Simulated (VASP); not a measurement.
## GaBiH2: single point with PBE+D3(BJ)

Slab: GaBiH2, a slab with vacuum.

```
Ga Bi H
1.0
     4.53728    0.00000    0.00000
    -2.26864    3.92940    0.00000
     0.00000    0.00000   32.00000
Ga Bi H
1 1 2
Direct
  0.33333 0.66667 0.51243
  0.66667 0.33333 0.48694
  0.33333 0.66667 0.56156
  0.66667 0.33333 0.43096
```

The cell was built by a generator and needn't be a form met in nature.

```yaml
Program: VASP 6.6.1
Task: single point
Functional: PBE
Dispersion: D3(BJ)
Potentials_or_basis: VASP PAW PBE potentials, release 64 (Ga_d, Bi_d, H)
Cutoff: 520 eV
k_mesh: 9 × 9 × 1
Occupations: gaussian, width 0.02 eV
Spin: no spin polarisation
Dipole_correction: yes
Further_INCAR_settings: ALGO = Fast; EDIFF = 1e-07; NBANDS = 23
```

```
Largest force              : 0.025 eV/Å
Band gap on the k mesh     : 0.30 eV, direct
Dispersion energy per atom : -0.088 eV
```

Forces on the atoms (eV/Å):
```
Ga   0.000  0.000  0.025
Bi   0.000  0.000 -0.014
H    0.000  0.000 -0.020
H    0.000  0.000  0.009
```

Levels at points of the mesh, in eV from the valence-band top:
| k point | band 13 | band 14 | band 15 | band 16 | band 17 | band 18 |
| --- | --- | --- | --- | --- | --- | --- |
| (0.00, 0.00, 0.00) | -2.37 | 0.00 | 0.00 | 0.30 | 3.43 | 4.02 |

Run time: 5.8 min on 1 thread of Intel(R) Xeon(R) Platinum 8259CL CPU @ 2.50GHz (Skylake/Cascade Lake) (shared host), peak memory 0.73 GiB.

Caveat: spin-orbit coupling is left out, which as a rule narrows the gap of such compounds by several tenths of an eV.
